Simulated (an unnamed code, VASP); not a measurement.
**Si3H (Si(100), buckled dimers): VASP beside the unnamed code**

Wanted: the spread between two codes on one cell, functional and k mesh. The structure shown is the end of the VASP relaxation below.

Calculated with the unnamed code; plane waves, with VASP 6.6.1 beside it; single point at PBE with D3(BJ) and single point at PBE.

## (1) The starting structure

The cell holds 32 atoms: 24 Si and 8 H. Its edges and angles: a = 7.707 Å, b = 7.707 Å, c = 26.401 Å, α = 90.0°, β = 90.0°, γ = 90.0°. It derives from Si. As first built, before any earlier steps moved the atoms: six layers of Si with buckled dimers on top and H below. Vacuum lies along c.

## (2) VASP: relaxation, PBE with D3(BJ)

This run makes the geometry at which the two programs are then compared.

Lines of VASP's logs that name or quote its potential files are left out.

INCAR reads:

```
SYSTEM = Si3H
PREC = Normal
ENCUT = 400
EDIFF = 1E-05
NELM = 120
ISMEAR = 0
SIGMA = 0.05
LREAL = Auto
ALGO = Fast
GGA = PE
IVDW = 12
NBANDS = 80
LORBIT = 11
LWAVE = .FALSE.
LCHARG = .FALSE.
KPAR = 4
NCORE = 2
IBRION = 2
NSW = 40
ISIF = 2
EDIFFG = -0.03
POTIM = 0.4
MAXMIX = 40
IDIPOL = 3
LDIPOL = .TRUE.
DIPOL = 0.5 0.5 0.409
```

POSCAR reads:

```
Si3H
1.0
    7.7074639149      0.0000000000      0.0000000000
    0.0000000000      7.7074639149      0.0000000000
    0.0000000000      0.0000000000     26.4012189265
Si H
24 8
Selective dynamics
Direct
    0.0000000000      0.0000000000      0.3220597500  F F F
    0.5000000000      0.0000000000      0.3220597500  F F F
    0.0000000000      0.5000000000      0.3220597500  F F F
    0.5000000000      0.5000000000      0.3220597500  F F F
    0.2500000000      0.0000000000      0.3736672200  F F F
    0.7500000000      0.0000000000      0.3736672200  F F F
    0.2500000000      0.5000000000      0.3736672200  F F F
    0.7500000000      0.5000000000      0.3736672200  F F F
    0.2500000000      0.2500000000      0.4252746800  T T T
    0.7500000000      0.2500000000      0.4252746800  T T T
    0.2500000000      0.7500000000      0.4252746800  T T T
    0.7500000000      0.7500000000      0.4252746800  T T T
    0.0000000000      0.2500000000      0.4768821500  T T T
    0.5000000000      0.2500000000      0.4768821500  T T T
    0.0000000000      0.7500000000      0.4768821500  T T T
    0.5000000000      0.7500000000      0.4768821500  T T T
    0.0000000000      0.0000000000      0.5284896100  T T T
    0.5000000000      0.0000000000      0.5284896100  T T T
    0.0000000000      0.5000000000      0.5284896100  T T T
    0.5000000000      0.5000000000      0.5284896100  T T T
    0.2500000000      0.0973082700      0.5914601900  T T T
    0.7500000000      0.0973082700      0.5649462600  T T T
    0.2500000000      0.4026917300      0.5649462600  T T T
    0.7500000000      0.4026917300      0.5914601900  T T T
    0.0000000000      0.1430561400      0.2840777900  F F F
    0.0000000000      0.8569438600      0.2840777900  F F F
    0.5000000000      0.1430561400      0.2840777900  F F F
    0.5000000000      0.8569438600      0.2840777900  F F F
    0.0000000000      0.6430561400      0.2840777900  F F F
    0.0000000000      0.3569438600      0.2840777900  F F F
    0.5000000000      0.6430561400      0.2840777900  F F F
    0.5000000000      0.3569438600      0.2840777900  F F F
```

KPOINTS reads:

```
Automatic mesh
0
Gamma
3 3 1
0 0 0
```

The projector-augmented-wave data sets are Si and H (PBE family, release 64).

Launch:

```
$ mpirun -np 8 vasp_std
```

Numbers of over 12 decimals in the logs are rounded to 6 here.

Log:

```text
[banner, memory and clock lines left out]
running    8 mpi-ranks, on    1 nodes
[...]
LDA part: xc-table for (Slater+PW92), standard interpolation
 POSCAR, INCAR and KPOINTS ok, starting setup
[...]
entering main loop
       N       E                     dE             d eps       ncg     rms          rms(c)
DAV:   1     0.452586211751E+03    0.45259E+03   -0.28096E+04   640   0.756E+02
DAV:   2    -0.100014470066E+03   -0.55260E+03   -0.53057E+03   912   0.162E+02
DAV:   3    -0.152885434746E+03   -0.52871E+02   -0.52092E+02   752   0.503E+01
DAV:   4    -0.154691151205E+03   -0.18057E+01   -0.17987E+01   912   0.111E+01
[...]
RMM:  22    -0.149409946319E+03   -0.17765E-04   -0.10657E-06   320   0.259E-03    0.316E-04
RMM:  23    -0.149409956438E+03   -0.10119E-04   -0.65006E-07   277   0.215E-03    0.194E-04
RMM:  24    -0.149409959222E+03   -0.27838E-05   -0.14497E-07   239   0.188E-03
   1 F= -.15565727E+03 E0= -.15565680E+03  d E =-.155657E+03
[... from here on, the cycles between the ionic steps are left out ...]
   2 F= -.15606348E+03 E0= -.15606336E+03  d E =-.406210E+00
  11 F= -.15674296E+03 E0= -.15674294E+03  d E =-.260775E-01
  12 F= -.15674431E+03 E0= -.15674428E+03  d E =-.274297E-01
  13 F= -.15675104E+03 E0= -.15675104E+03  d E =-.673262E-02
  14 F= -.15675140E+03 E0= -.15675139E+03  d E =-.708556E-02
  15 F= -.15675599E+03 E0= -.15675599E+03  d E =-.459568E-02
  16 F= -.15675605E+03 E0= -.15675604E+03  d E =-.465030E-02
  17 F= -.15675801E+03 E0= -.15675800E+03  d E =-.195901E-02
  18 F= -.15675829E+03 E0= -.15675827E+03  d E =-.223783E-02
  19 F= -.15675944E+03 E0= -.15675942E+03  d E =-.115667E-02
  20 F= -.15675947E+03 E0= -.15675945E+03  d E =-.118172E-02
  21 F= -.15675985E+03 E0= -.15675982E+03  d E =-.386378E-03
 trial-energy change:   -0.000386  1 .order   -0.000348   -0.000936    0.000240
 step:   1.9178(harm=  1.9178)  dis= 0.00347  next Energy=  -156.759840 (dE=-0.372E-03)
 reached required accuracy - stopping structural energy minimisation
```

From OUTCAR (step 2):

```text
 Edisp (eV)   -6.21955

 Edisp (eV)   -6.22115

  Total      -4.07325     5.68119    -4.90945     0.00000     0.00000     0.00000
  in kB      -4.16106     5.80367    -5.01529     0.00000     0.00000     0.00000
  external pressure =       -1.12 kB  Pullay stress =        0.00 kB

 POSITION                                       TOTAL-FORCE (eV/Angst)
 -----------------------------------------------------------------------------------
      0.00000      0.00000      8.50277         0.003035     -0.157250     -0.302322
      3.85373      0.00000      8.50277        -0.003035     -0.157250     -0.302322
      0.00000      3.85373      8.50277        -0.003035      0.157250     -0.302322
      3.85373      3.85373      8.50277         0.003035      0.157250     -0.302322
      1.92687      0.00000      9.86527        -0.000000     -0.444144     -0.326555
      5.78060      0.00000      9.86527        -0.000000     -0.297706     -0.308071
      1.92687      3.85373      9.86527        -0.000000      0.297706     -0.308071
      5.78060      3.85373      9.86527        -0.000000      0.444144     -0.326555
      1.92687      1.91877     11.14790        -0.000000     -0.023275     -0.002241
      5.78060      1.93497     11.14790        -0.000000      0.023275     -0.002241
      1.92687      5.77200     11.28801        -0.000000      0.000645     -0.017644
      5.78060      5.78920     11.28801        -0.000000     -0.000645     -0.017644
      0.00000      1.92687     12.45626        -0.000000     -0.000000     -0.001039
      3.85373      1.92687     12.45626        -0.000000     -0.000000     -0.001039
[...]
-----------------------------------------------------------------------------------
    total drift:                                0.000000      0.000000      0.012403

  FREE ENERGIE OF THE ION-ELECTRON SYSTEM (eV)
  ---------------------------------------------------
  free  energy   TOTEN  =      -156.7598535268 eV

  energy  without entropy=     -156.7597885755  energy(sigma->0) =     -156.75982105

 reached required accuracy - stopping structural energy minimisation

[... 3 further parts left out ...]
[key lines of the parts left out:]
E-fermi :  -1.6120
```

The gap is read on the k-mesh alone, so it is an upper bound where the band edges lie off the mesh. The run keeps the 4 symmetry operations of its start, so it cannot find a distortion of lower symmetry.

## (3) the unnamed code: single point, PBE with D3(BJ)

The unnamed code runs on its default PAW (the set named soft_2) files.

The same cell, functional, mesh and smearing now go to the unnamed code, which takes its cutoff from its data sets.

input.yaml reads:

```yaml
crystal:
  lattice:
    - [7.70746391, 0.0, 0.0]
    - [0.0, 7.70746391, 0.0]
    - [0.0, 0.0, 26.40121893]
  atoms:
    - { symbol: Si, position: [0.0, 0.0, 0.32205975] }
    - { symbol: Si, position: [0.5, 0.0, 0.32205975] }
    - { symbol: Si, position: [0.0, 0.5, 0.32205975] }
    - { symbol: Si, position: [0.5, 0.5, 0.32205975] }
    - { symbol: Si, position: [0.25, 0.0, 0.37366722] }
    - { symbol: Si, position: [0.75, 0.0, 0.37366722] }
    - { symbol: Si, position: [0.25, 0.5, 0.37366722] }
    - { symbol: Si, position: [0.75, 0.5, 0.37366722] }
    - { symbol: Si, position: [0.25, 0.24894916, 0.42224962] }
    - { symbol: Si, position: [0.75, 0.25105084, 0.42224962] }
    - { symbol: Si, position: [0.25, 0.74888384, 0.42755626] }
    - { symbol: Si, position: [0.75, 0.75111616, 0.42755626] }
    - { symbol: Si, position: [0.0, 0.25, 0.4718062] }
    - { symbol: Si, position: [0.5, 0.25, 0.4718062] }
    - { symbol: Si, position: [0.0, 0.75, 0.48083003] }
    - { symbol: Si, position: [0.5, 0.75, 0.48083003] }
    - { symbol: Si, position: [0.01476754, 0.0119099, 0.52898769] }
    - { symbol: Si, position: [0.48523246, 0.0119099, 0.52898769] }
    - { symbol: Si, position: [0.98523246, 0.4880901, 0.52898769] }
    - { symbol: Si, position: [0.51476754, 0.4880901, 0.52898769] }
    - { symbol: Si, position: [0.25, 0.080575, 0.58451672] }
    - { symbol: Si, position: [0.75, 0.12695151, 0.55721518] }
    - { symbol: Si, position: [0.25, 0.37304849, 0.55721518] }
    - { symbol: Si, position: [0.75, 0.419425, 0.58451672] }
    - { symbol: H, position: [0.0, 0.14305614, 0.28407779] }
    - { symbol: H, position: [0.0, 0.85694386, 0.28407779] }
    - { symbol: H, position: [0.5, 0.14305614, 0.28407779] }
    - { symbol: H, position: [0.5, 0.85694386, 0.28407779] }
    - { symbol: H, position: [0.0, 0.64305614, 0.28407779] }
    - { symbol: H, position: [0.0, 0.35694386, 0.28407779] }
    - { symbol: H, position: [0.5, 0.64305614, 0.28407779] }
    - { symbol: H, position: [0.5, 0.35694386, 0.28407779] }
hamiltonian:
  xc: pbe
  pseudopotentials: { kind: paw }
  dispersion: d3bj
kpoints:
  mp_grid: { grid: [3, 3, 1] }
scf:
  occupations: { method: gaussian, width: 0.05 }
  n_extra_bands: 12
efield:
  axis: 3
  dipole_correction: true
  ramp_width: 0.04
output:
  forces: true
  eigenvalues: true
```

Launch:

```
$ dft run input.yaml --threads 8 --pin off --max-ram 18432MiB --backend cpu --events-out ev --progress --plain --runs-dir out
```

Log:

```text
scf.n_extra_bands = 12 over 52 filled bands (N_el = 104.0): the run solves 64 bands
Engine: dft, aarch64-unknown-linux-gnu
Pseudopotentials: kind: paw
Pseudopotential: Si, paw, valence charge 4, recommended cutoff 420 eV (normal), Si.paw
Pseudopotential: H, paw, valence charge 1, recommended cutoff 420 eV (normal), H.paw
Functional definition: PBE
  parameter kappa = 0.804
  parameter beta = 0.066725
  exchange = pbe_x(kappa = kappa, mu = beta*pi^2/3)
  correlation = pbe_c(beta = beta)
Crystal: 32 atoms, lattice volume = 1568.364 Å³
Basis set: ecut = 420 eV, 30581 PW (Γ), exchange–correlation on 108×108×360 points (8 copies of the dense FFT grid, shifted against one another)
Bands: 64, of which v1, the nominal top of the filled ones, is band 52 counted from 1 (51 counted from 0)
Symmetry: 4 space group operations
Space group: Pma2 (ITA 28), of the structure as read, at distance tolerance 1.2e-4 Å
k-points: 4 of 9
Non-local potential: Si, projectors of the file, l = 0: 2, l = 1: 2, l = 2: 2
Non-local potential: H, projectors of the file, l = 0: 2, l = 1: 1
PAW form: soft (Blöchl's): semilocal exchange-correlation on the pseudo side does not see the compensation charge
PAW one-centre angular grid: Si, 110 points (default); XC on 64 Gauss nodes
PAW one-centre angular grid: H, 110 points (default); XC on 64 Gauss nodes
Initial density: superposition of atomic densities (neutral atoms: chi_scale 0, normalization atom), corrected by the library's trained network
Initial wavefunctions: pseudopotential atomic-orbital guess
Functional: x = pbe(κ = 0.804, μ = 0.219515), c = pbe(β = 0.066725)
SCF iter   1: F=—  HF=-15385.966448 eV  |F-HF|=—  |Δ(HF+E_count)|=         —  Δρ=2.26e-3  dr2=3.47e-1  ethr=1.77e-3  p=-0.126 e·Å  D=-1.45e-2 V/Å  ΔV_dip=0.38 eV  dr2_dipole=5.63e-2  V_vac-E_F(+/−)=4.98/4.60 eV  ⟨swp⟩=9.2  Hψ=1503  notcnv=0  defer=2
efield: sawtooth ramp at fractional position 0.9143 (placed from the atoms, in the widest stretch of the axis that holds none; the zero of the levels goes with the place), width 0.0400; the density the first Hamiltonian is built on has a dipole p = -0.126 e·Å; the dipole correction subtracts the counter field D = -1.45e-2 V/Å, which shifts the + side's vacuum level by +0.38 eV against the − side's; the planar-averaged density in the ramp window peaks in size at 4.2e-6 e/Å³
preconditioner: auto → Resta (q_TF=auto, 1.736 Å⁻¹)  ε∞=2.9  [insulator: Δε(μ)=0.319 eV  Ē_g=6.867 eV  σ=0.050 eV  W_gap=1.00  n_scr=130 (ndim 8)  ℏωp=9.6 eV  f_vac=0.591  D(μ)=0.00/eV (n_scr^D=0)  ε∞_Penn≈2.9  vacuum switching on, ρ_ref=3.4e-3 e/Å³]
SCF iter   2: F=—  HF=-15385.935889 eV  |F-HF|=—  |Δ(HF+E_count)|=   3.06e-2  Δρ=1.21e-3  dr2=1.28e-1  ethr=3.34e-4  p=0.036 e·Å  D=4.11e-3 V/Å  ΔV_dip=-0.11 eV  dr2_dipole=3.71e-2  V_vac-E_F(+/−)=4.98/5.09 eV  ⟨swp⟩=4.8  Hψ=513  notcnv=0  defer=30
SCF iter   3: F=—  HF=-15385.925904 eV  |F-HF|=—  |Δ(HF+E_count)|=   9.98e-3  Δρ=7.37e-4  dr2=2.79e-2  ethr=1.23e-4  p=-0.063 e·Å  D=-7.25e-3 V/Å  ΔV_dip=0.19 eV  dr2_dipole=7.62e-3  V_vac-E_F(+/−)=5.04/4.85 eV  ⟨swp⟩=3.2  Hψ=350  notcnv=0  defer=30
SCF iter   4: F=—  HF=-15385.925613 eV  |F-HF|=—  |Δ(HF+E_count)|=   2.91e-4  Δρ=3.97e-4  dr2=6.49e-3  ethr=2.69e-5  p=-0.027 e·Å  D=-3.06e-3 V/Å  ΔV_dip=0.08 eV  dr2_dipole=1.37e-4  V_vac-E_F(+/−)=5.00/4.92 eV  ⟨swp⟩=2.0  Hψ=312  notcnv=0  defer=30
SCF iter   5: F=—  HF=-15385.925783 eV  |F-HF|=—  |Δ(HF+E_count)|=   1.69e-4  Δρ=1.27e-4  dr2=5.05e-4  ethr=6.24e-6  p=-0.028 e·Å  D=-3.19e-3 V/Å  ΔV_dip=0.08 eV  dr2_dipole=1.67e-6  V_vac-E_F(+/−)=5.01/4.93 eV  ⟨swp⟩=2.2  Hψ=390  notcnv=0  defer=30
SCF iter   6: F=—  HF=-15385.925949 eV  |F-HF|=—  |Δ(HF+E_count)|=   1.67e-4  Δρ=3.65e-5  dr2=3.11e-5  ethr=4.85e-7  p=-0.027 e·Å  D=-3.12e-3 V/Å  ΔV_dip=0.08 eV  dr2_dipole=8.17e-8  V_vac-E_F(+/−)=5.01/4.93 eV  ⟨swp⟩=2.2  Hψ=407  notcnv=0  defer=30
SCF iter   7: F=—  HF=-15385.926182 eV  |F-HF|=—  |Δ(HF+E_count)|=   2.33e-4  Δρ=1.03e-5  dr2=4.32e-6  ethr=2.99e-8  p=-0.026 e·Å  D=-3.02e-3 V/Å  ΔV_dip=0.08 eV  dr2_dipole=2.77e-8  V_vac-E_F(+/−)=5.01/4.93 eV  ⟨swp⟩=2.2  Hψ=419  notcnv=0  defer=30
SCF iter   8: F=—  HF=-15385.926183 eV  |F-HF|=—  |Δ(HF+E_count)|=   1.56e-6  Δρ=3.45e-6  dr2=2.91e-7  ethr=4.16e-9  p=-0.026 e·Å  D=-3.00e-3 V/Å  ΔV_dip=0.08 eV  dr2_dipole=1.30e-8  V_vac-E_F(+/−)=5.01/4.93 eV  ⟨swp⟩=2.0  Hψ=367  notcnv=0  defer=30
SCF iter   9: F=-15385.926184 eV  HF=-15385.926184 eV  |F-HF|=1.75e-9  |Δ(HF+E_count)|=   2.21e-7  Δρ=7.93e-7  dr2=2.72e-8  ethr=9.62e-11  p=-0.026 e·Å  D=-2.98e-3 V/Å  ΔV_dip=0.08 eV  dr2_dipole=1.30e-11  V_vac-E_F(+/−)=5.01/4.93 eV  ⟨swp⟩=17.5  Hψ=1563  notcnv=0
SCF 1 converged in 9 iterations: F = -15385.926184 eV  dr2 = 2.72e-8
  greatest PAW one-centre occupation: 0.676 electrons in one spin orbital (limit 2), on the Si atom at site 23 (counted from 0), in its partial waves of l = 0
SCF converged after 9 iterations
Free energy (F): -15385.926184 eV
Harris-Foulkes:  -15385.926184 eV  (|F-HF|=1.75e-9)
Internal energy: -15385.926097 eV  (E = F + TS)
E sigma→0 (E₀):  -15385.926140 eV
Entropy (-TS):   -0.000087 eV (-0.003 meV/atom)
Fermi energy:    -1.477245 eV
Dipole field:    D = -0.002982 V/Å  (p = -0.025850 e·Å, saw-weighted, corrected)
Work function:   Φ+ = 5.0124 eV   Φ− = 4.9337 eV
Levels:          The Fermi level and band energies are counted from a zero that moves with the ramp; work functions are not
--- Per-component energies (eV) ---
  E_band       = -649.917298
  E_kinetic    = 1067.954604
  E_local      = -33296.570447  (includes V_loc(G=0)·N_el)
  E_nonlocal   = 636.435274
  E_hartree    = 16105.438795
  E_xc         = -1390.009713
  E_vxc        = -1205.257717  (∫ρ·V_xc dr)
  E_paw        = -12309.700440  (= ΣΔE_a)
  E_vpaw       = -63.377106  (= ΣTr[D̂ρ^β])
  E_aug_tail   = -0.009711  (compensation charges beyond the density's cutoff)
  E_efield     = 0.000039  (sawtooth field / dipole correction)
  E_vefield    = 0.020119  (∫n·V_field dr)
  E_ewald      = 13806.757237
  E_disp       = -6.221734  (pairwise vdW)
  E_smearing   = -0.000087  (= −TS)
  E_closure    = -0.000000  (closes the sum)
  Σ components = -15385.926184   (vs F -15385.926184, Δ=0.00e0)
--- Forces (eV/Å), atoms counted from 1 ---
  atom   1  Si     0.00286326    -0.15695532    -0.30591470
  atom   2  Si    -0.00286326    -0.15695532    -0.30591470
  atom   3  Si    -0.00286326     0.15695532    -0.30591470
  atom   4  Si     0.00286326     0.15695532    -0.30591470
  atom   5  Si     0.00000000    -0.44580045    -0.32549366
  atom   6  Si     0.00000000    -0.29951558    -0.30786328
  atom   7  Si     0.00000000     0.29951558    -0.30786328
  atom   8  Si     0.00000000     0.44580045    -0.32549366
  atom   9  Si     0.00000000    -0.02439933    -0.00431060
  atom  10  Si     0.00000000     0.02439933    -0.00431060
  atom  11  Si     0.00000000    -0.00308007    -0.01327281
  atom  12  Si     0.00000000     0.00308007    -0.01327281
  atom  13  Si    -0.00000000     0.00000000    -0.00457776
  atom  14  Si    -0.00000000     0.00000000    -0.00457776
  atom  15  Si     0.00000000     0.00000000     0.01114015
  atom  16  Si     0.00000000     0.00000000     0.01114015
  atom  17  Si     0.01325007     0.00152815    -0.00552534
  atom  18  Si    -0.01325007     0.00152815    -0.00552534
  atom  19  Si    -0.01325007    -0.00152815    -0.00552534
  atom  20  Si     0.01325007    -0.00152815    -0.00552534
  atom  21  Si     0.00000000     0.01112645     0.00853960
  atom  22  Si     0.00000000    -0.00143382    -0.00165701
  atom  23  Si     0.00000000     0.00143382    -0.00165701
  atom  24  Si     0.00000000    -0.01112645     0.00853960
  atom  25  H      0.00514917     0.11328161     0.33168712
  atom  26  H     -0.01142426    -0.09322867     0.29851245
  atom  27  H     -0.00514917     0.11328161     0.33168712
  atom  28  H      0.01142426    -0.09322867     0.29851245
  atom  29  H      0.01142426     0.09322867     0.29851245
  atom  30  H     -0.00514917    -0.11328161     0.33168712
  atom  31  H     -0.01142426     0.09322867     0.29851245
  atom  32  H      0.00514917    -0.11328161     0.33168712
  max |Σ_I F_I| component: 4.74e-5 eV/Å
--- Band table (eV) ---
  k-point 0: bands = [... 48 lower, -2.1437, -2.1052, -1.8673, -1.8459, -1.3731, -0.5241, -0.4532, -0.3633, ... 8 higher]
  k-point 1: bands = [... 48 lower, -2.1126, -1.9429, -1.8012, -1.7585, -1.2565, -0.5160, 0.0546, 0.2103, ... 8 higher]
  k-point 2: bands = [... 48 lower, -2.2289, -2.1566, -2.0285, -1.6819, -0.7479, -0.5984, 0.0484, 0.2407, ... 8 higher]
  k-point 3: bands = [... 48 lower, -2.5888, -2.5433, -1.8961, -1.5957, -0.5799, -0.4012, 0.3565, 0.5537, ... 8 higher]
```

Run time: 11 s. Hardware: 8 threads of Arm Neoverse N1, shared host; peak memory 2.2 GiB; 86 s of CPU time.

## (4) Differences

Known differences besides the PAW data sets themselves: the cutoff is 420 eV in the unnamed code and 400 eV in VASP (PREC = Normal, projectors in real space); VASP leaves aspherical gradient terms in its spheres out (LASPH is not set), the unnamed code keeps them. Total energies have different zeros and are not compared.

Compared:

| quantity | unnamed code | VASP | difference |
| --- | --- | --- | --- |
| gap on the k mesh (eV) | 0.223 | 0.229 | -0.006 |

Forces on 10 of the 32 atoms, picked by the larger force of the two programs (eV/Å; atoms numbered as in POSCAR):

| atom | unnamed code x, y, z | VASP x, y, z |
| --- | --- | --- |
| Si3 | -0.003, 0.157, -0.306 | -0.003, 0.157, -0.302 |
| Si4 | 0.003, 0.157, -0.306 | 0.003, 0.157, -0.302 |
| Si5 | 0.000, -0.446, -0.325 | 0.000, -0.444, -0.327 |
| Si6 | 0.000, -0.300, -0.308 | 0.000, -0.298, -0.308 |
| Si7 | 0.000, 0.300, -0.308 | 0.000, 0.298, -0.308 |
| Si8 | 0.000, 0.446, -0.325 | 0.000, 0.444, -0.327 |
| H25 | 0.005, 0.113, 0.332 | 0.005, 0.112, 0.336 |
| H27 | -0.005, 0.113, 0.332 | -0.005, 0.112, 0.336 |
| H30 | -0.005, -0.113, 0.332 | -0.005, -0.112, 0.336 |
| H32 | 0.005, -0.113, 0.332 | 0.005, -0.112, 0.336 |

The forces differ by 4.1 meV/Å r.m.s., which is 2.6 % of the r.m.s. force of 0.16 eV/Å (both taken over all components, held atoms included).

(Continued in part 2 of 2.)

[Lines on the potential files, build, host, timing and source positions are cut from VASP's logs without a mark.]

[Logs are printed without paths, hosts, clocks, repeated set-up lines and the standing remarks that a program may print on its own settings, such as how far it seeks lower states.]

[Hosts, paths, dates, database ids (printed as entryN), source tags and the programs' standing remarks are cut or masked in the printed files.]
